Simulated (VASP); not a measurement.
Here is the system:

```
CELL_PARAMETERS angstrom
      3.86412     0.00000     0.00000
      0.00000     3.86412     0.00000
      0.00000     0.00000     3.86383
ATOMIC_POSITIONS crystal
  Ba 0.00000 0.00000 0.99278
  Ti 0.50000 0.50000 0.49331
  O  0.50000 0.50000 0.99245
  O  0.00000 0.50000 0.49273
  O  0.50000 0.00000 0.49273
```

Computed with PBEsol GGA, VASP's PBE PAW potentials (set 64) (plane waves; VASP). Settings: 620 eV cut-off, 6×6×6 Γ-centred mesh, Gaussian smearing of 0.050 eV, potentials Ba_sv Ti_sv O.

Energy and stress use the plane-wave basis of the starting cell.

Problem. The ions, cell shape and volume at an external pressure of 30.0 GPa are relaxed. Predict the relaxed structure.

Solution. 
```
CELL_PARAMETERS angstrom
      3.82009     0.00000     0.00000
      0.00000     3.82009     0.00000
      0.00000     0.00000     3.81992
ATOMIC_POSITIONS crystal
  Ba 0.00000 0.00000 0.99281
  Ti 0.50000 0.50000 0.49328
  O  0.50000 0.50000 0.99251
  O  0.00000 0.50000 0.49270
  O  0.50000 0.00000 0.49270
```
Space group Pm-3m (221), at a tolerance of 0.03 Å.

Problem. How do energy and volume change from the first to the last step?

Solution. The energy (σ→0) changes by +60.1 meV/atom and the volume by -3.4 %, in 3 ionic steps.

```csv
step,E(σ→0) (eV),max force (eV/Å),pressure (GPa),volume (Å³)
1,-41.6603,0.014,20.01,57.69
2,-40.3588,0.021,54.89,51.89
3,-41.3596,0.018,29.75,55.74
```

The compound is BaTiO3 perovskite. The cell was run in the tetragonal symmetry P4mm, but it is cubic within the tolerance, with almost no polar distortion left under pressure. This run relaxes it under an external pressure of 30 GPa. Symmetry was kept, so distortions that lower it aren't found.
